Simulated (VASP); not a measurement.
Given:

```
TlCl
1.0
    3.84000     0.00000     0.00000
    0.00000     3.84000     0.00000
    0.00000     0.00000     3.84000
Tl Cl
1 1
Direct
  0.00000   0.00000   0.00000
  0.50000   0.50000   0.50000
```

Calculation: SCAN meta-GGA, VASP's PBE PAW potentials (set 64) (plane waves; VASP). Run with 520 eV cut-off, 6×6×6 Γ-centred mesh, Gaussian smearing of 0.050 eV, potentials Tl_d Cl.

Problem. The ions, cell shape and volume are relaxed. What does this cell relax into?

Solution. 
```
TlCl
1.0
    3.82064     0.00000     0.00000
    0.00000     3.82064     0.00000
    0.00000     0.00000     3.82064
Tl Cl
1 1
Direct
  0.00000   0.00000   0.00000
  0.50000   0.50000   0.50000
```
Space group Pm-3m (221), at a tolerance of 0.03 Å.

Problem. How do energy and volume change from the first to the last step?

Solution. The energy (σ→0) changes by -0.6 meV/atom and the volume by -1.5 %, in 3 ionic steps.

| step | E(σ→0) (eV) | max force (eV/Å) | pressure (GPa) | volume (Å³) |
|---|---|---|---|---|
| 1 | -82.4293 | 0.000 | -0.42 | 56.62 |
| 2 | -82.4303 | 0.000 | -0.12 | 56.02 |
| 3 | -82.4304 | 0.000 | 0.00 | 55.77 |

The compound is TlCl in the CsCl type structure. This run relaxes it. Symmetry was kept, so distortions that lower it aren't found.
